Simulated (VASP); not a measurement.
Method: modified Becke-Johnson potential (mBJ) with spin-orbit coupling, VASP's PBE PAW potentials (set 64) (plane waves; VASP).

The input files of a VASP run:

**INCAR**
```
SYSTEM=BAs
PREC=Accurate; ENCUT=520; LREAL=.False.
LASPH=.True.
EDIFF=1E-6; NELM=200; ALGO=Normal
LMAXMIX=4; LMIXTAU=.True.
ISMEAR=0; SIGMA=0.05
METAGGA=MBJ; GGA_COMPAT=.False.
MAGMOM=0 0 0 0 0 0 0 0 0 0 0 0
LSORBIT=.True.
ISIF=0
LWAVE=.False.; LCHARG=.False.; LORBIT=11
```

**POSCAR**
```
BAs
1
    3.3130282996     0.0000000000     0.0000000000
    0.0000000000     3.3130282996     0.0000000000
    0.0000000000     0.0000000000     4.8248323200
B As
2 2
Direct
  0.0000000000   0.0000000000   0.0000000000
  0.5000000000   0.5000000000   0.5000000000
  0.5000000000   0.0000000000   0.2500000000
  0.0000000000   0.5000000000   0.7500000000
```

KPOINTS_OPT:
```
k-points along high-symmetry lines
15
Line-mode
Reciprocal
  0.000000   0.000000   0.000000 ! GAMMA
  0.500000   0.500000   0.000000 ! S

  0.000000   0.000000   0.000000 ! GAMMA
  0.000000   0.000000   0.500000 ! Z

  0.000000   0.000000   0.000000 ! GAMMA
  0.500000   0.000000   0.000000 ! X

  0.000000   0.000000   0.000000 ! GAMMA
  0.000000   0.500000   0.000000 ! Y

  0.000000   0.000000   0.000000 ! GAMMA
  0.500000   0.000000   0.500000 ! U

  0.000000   0.000000   0.000000 ! GAMMA
  0.000000   0.500000   0.500000 ! T

  0.500000   0.500000   0.000000 ! S
  0.500000   0.500000   0.500000 ! R

  0.000000   0.000000   0.500000 ! Z
  0.500000   0.500000   0.500000 ! R
```

**KPOINTS**
```
Automatic mesh
0
Gamma
7 7 5
0 0 0
```

POTCAR, in this order: B As (PBE.64 set). Program: vasp_ncl.

What VASP printed:

File OSZICAR:
```
       N       E                     dE             d eps       ncg     rms          rms(c)
DAV:   1     0.298572536772E+03    0.29857E+03   -0.68600E+03  2016   0.118E+03
DAV:   2     0.229555057395E+03   -0.69017E+02   -0.64372E+02  2680   0.187E+02
DAV:   3     0.226144023223E+03   -0.34110E+01   -0.33756E+01  2680   0.410E+01
DAV:   4     0.226108287549E+03   -0.35736E-01   -0.35673E-01  2536   0.423E+00
DAV:   5     0.226107676252E+03   -0.61130E-03   -0.61063E-03  2576   0.440E-01    0.114E+01
DAV:   6     0.228497357552E+03    0.23897E+01   -0.19439E+01  2344   0.278E+01    0.604E+00
DAV:   7     0.228155192595E+03   -0.34216E+00   -0.25708E+01  2280   0.326E+01    0.376E+00
DAV:   8     0.229646486873E+03    0.14913E+01   -0.88875E-01  2400   0.687E+00    0.261E+00
DAV:   9     0.231618824835E+03    0.19723E+01   -0.74207E+00  2216   0.166E+01    0.173E+00
DAV:  10     0.231488164991E+03   -0.13066E+00   -0.41448E+00  2040   0.137E+01    0.137E+00
DAV:  11     0.231861066376E+03    0.37290E+00   -0.11592E-01  2096   0.268E+00    0.904E-01
DAV:  12     0.231809586849E+03   -0.51480E-01   -0.31512E-02  2480   0.161E+00    0.949E-01
DAV:  13     0.232044279878E+03    0.23469E+00   -0.98966E-03  2264   0.103E+00    0.410E-01
DAV:  14     0.232110949155E+03    0.66669E-01   -0.78136E-03  2144   0.818E-01    0.277E-01
DAV:  15     0.232111327242E+03    0.37809E-03   -0.21138E-03  2344   0.403E-01    0.320E-01
DAV:  16     0.232154013491E+03    0.42686E-01   -0.19093E-03  2288   0.307E-01    0.966E-02
DAV:  17     0.232183291648E+03    0.29278E-01   -0.43878E-03  2184   0.453E-01    0.798E-02
DAV:  18     0.232195686155E+03    0.12395E-01   -0.15982E-04  2480   0.117E-01    0.955E-02
DAV:  19     0.232205749557E+03    0.10063E-01   -0.48363E-05  2256   0.616E-02    0.625E-02
DAV:  20     0.232199760099E+03   -0.59895E-02   -0.60018E-05  2360   0.631E-02    0.154E-02
DAV:  21     0.232195942282E+03   -0.38178E-02   -0.26894E-05  2472   0.485E-02    0.867E-03
DAV:  22     0.232199298172E+03    0.33559E-02   -0.15293E-05  2240   0.277E-02    0.128E-02
DAV:  23     0.232196524154E+03   -0.27740E-02   -0.22488E-06  2232   0.128E-02    0.213E-03
DAV:  24     0.232197198297E+03    0.67414E-03   -0.78868E-07  1408   0.832E-03    0.169E-03
DAV:  25     0.232197221010E+03    0.22713E-04   -0.29198E-07  1152   0.444E-03    0.153E-03
DAV:  26     0.232197039984E+03   -0.18103E-03   -0.13144E-07  1120   0.231E-03    0.116E-03
DAV:  27     0.232196929443E+03   -0.11054E-03   -0.34307E-08  1104   0.133E-03    0.841E-04
DAV:  28     0.232196806066E+03   -0.12338E-03   -0.86843E-09  1104   0.793E-04    0.156E-04
DAV:  29     0.232196858221E+03    0.52156E-04   -0.56563E-09  1104   0.664E-04    0.256E-04
DAV:  30     0.232196782038E+03   -0.76184E-04   -0.33220E-09  1104   0.530E-04    0.361E-05
DAV:  31     0.232196783645E+03    0.16071E-05   -0.54890E-10  1104   0.194E-04    0.170E-05
DAV:  32     0.232196789632E+03    0.59878E-05   -0.58779E-11  1104   0.624E-05    0.885E-06
DAV:  33     0.232196789151E+03   -0.48132E-06   -0.37900E-11  1104   0.480E-05
   1 F= 0.23219679E+03 E0= 0.23219679E+03  d E =-.426750E-11  mag=    -0.0000     0.0000    -0.0000
       N       E                     dE             ncg
       N       E                     dE             ncg
       N       E                     dE             ncg
```

### OUTCAR
```
------------------------ aborting loop because EDIFF is reached ----------------------------------------
  volume of cell :       52.96
      direct lattice vectors                 reciprocal lattice vectors
     3.313028300  0.000000000  0.000000000     0.301838653  0.000000000  0.000000000
     0.000000000  3.313028300  0.000000000     0.000000000  0.301838653  0.000000000
     0.000000000  0.000000000  4.824832320     0.000000000  0.000000000  0.207261089
  FREE ENERGIE OF THE ION-ELECTRON SYSTEM (eV)
  ---------------------------------------------------
  free  energy   TOTEN  =       232.1967891512 eV

  energy  without entropy=      232.1967891512  energy(sigma->0) =      232.19678915

     CMBJ =    1.0000

     CMBJA=   -0.0120

     CMBJB=    1.0230

     CMBJE=    0.5000

    CMBJ =    1.2144

 total charge

# of ion       s       p       d       tot
------------------------------------------
    1        0.675   1.190   0.000   1.864
    2        0.675   1.190   0.000   1.864
    3        1.197   1.730   0.108   3.035
    4        1.197   1.730   0.108   3.035
--------------------------------------------------
tot          3.744   5.840   0.215   9.800

 magnetization (x)

# of ion       s       p       d       tot
------------------------------------------
    1       -0.000   0.000   0.000  -0.000
    2       -0.000   0.000   0.000  -0.000
    3       -0.000   0.000   0.000   0.000
    4       -0.000   0.000  -0.000   0.000
--------------------------------------------------
tot         -0.000   0.000  -0.000  -0.000

 magnetization (y)

# of ion       s       p       d       tot
------------------------------------------
    1       -0.000   0.000   0.000   0.000
    2       -0.000   0.000   0.000   0.000
    3        0.000  -0.000   0.000  -0.000
    4        0.000  -0.000   0.000  -0.000
--------------------------------------------------
tot         -0.000   0.000   0.000  -0.000

 magnetization (z)

# of ion       s       p       d       tot
------------------------------------------
    1        0.000  -0.000   0.000   0.000
    2       -0.000   0.000   0.000   0.000
    3        0.000   0.000  -0.000  -0.000
    4        0.000   0.000  -0.000   0.000
--------------------------------------------------
tot          0.000   0.000  -0.000   0.000

 Ion:    1  E_soc:     -0.0000079

 Ion:    2  E_soc:     -0.0000079

 Ion:    3  E_soc:     -0.0198939

 Ion:    4  E_soc:     -0.0198939
```
(Selected blocks of OUTCAR.)

File OUTCAR:
```
 val. band max:        6.4058361270   @ k =   0.0000   0.0000   0.0000

 cond. band min:       7.8475399971   @ k =   0.4286   0.4286   0.0000


 Fermi energy:         6.6126611540

 k-point     1 :       0.0000    0.0000    0.0000
  band No.  band energies     occupation
      1      -9.2903      1.00000
      2      -9.2903      1.00000
      3      -5.0372      1.00000
      4      -5.0372      1.00000
      5      -2.6501      1.00000
      6      -2.6501      1.00000
      7       2.3133      1.00000
      8       2.3133      1.00000
      9       2.4418      1.00000
     10       2.4418      1.00000
     11       5.9837      1.00000
     12       5.9837      1.00000
     13       6.3040      1.00000
     14       6.3040      1.00000
     15       6.4058      1.00000
     16       6.4058      1.00000
     17       8.3501      0.00000
     18       8.3501      0.00000
     19       8.6005      0.00000
     20       8.6005      0.00000
     21       9.9071      0.00000
     22       9.9071      0.00000
     23      10.0737      0.00000
     24      10.0737      0.00000

 k-point     2 :       0.1429    0.0000    0.0000
  band No.  band energies     occupation
      1      -9.0566      1.00000
      2      -9.0565      1.00000
      3      -4.9745      1.00000
      4      -4.9743      1.00000
      5      -2.5190      1.00000
      6      -2.4882      1.00000
      7       1.2857      1.00000
      8       1.3492      1.00000
      9       2.5805      1.00000
     10       2.5837      1.00000
     11       4.7804      1.00000
     12       4.8353      1.00000
     13       5.1440      1.00000
     14       5.2155      1.00000
     15       6.2185      1.00000
     16       6.2220      1.00000
     17       8.6704      0.00000
     18       8.6738      0.00000
     19      10.1934      0.00000
     20      10.2401      0.00000
     21      10.2534      0.00000
     22      10.2863      0.00000
     23      10.3442      0.00000
     24      10.3548      0.00000
...
```

mBJ is a potential without an energy functional, so only the levels count.

The compound is BAs in the zinc blende structure. This cell is bulk, without vacuum, strained as in a film by -2 % and -2 % in the plane. It holds two primitive cells, so its levels at Γ include states folded in from the primitive cell's X point, and the lowest empty level at Γ doesn't give the direct gap of zinc blende BAs.
